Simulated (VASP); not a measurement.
Given:

```
NbN
1.0
    0.00000     2.25542     2.25542
    2.25542     0.00000     2.25542
    2.25542     2.25542     0.00000
Nb N
1 1
Direct
  0.00000   0.00000   0.00000
  0.50000   0.50000   0.50000
```

Computed with optB88-vdW, VASP's PBE PAW potentials (set 64) (plane waves; VASP). Run with 520 eV cut-off, 14×14×14 Γ-centred mesh, first-order Methfessel-Paxton smearing of 0.10 eV, potentials Nb_sv N.

Task: Give the stress tensor in GPa (positive for a compressed cell).

Result: 
```
-15.72    0.00    0.00
  0.00  -15.72    0.00
  0.00    0.00  -15.72
```
The pressure is its mean diagonal, -15.72 GPa.

The compound is NbN in the rock salt structure, the cubic δ form, which competes with hexagonal ones. This cell is one point of a volume scan, at 1.06 of the reference volume. VASP warned that the highest band is occupied, so more bands are needed.
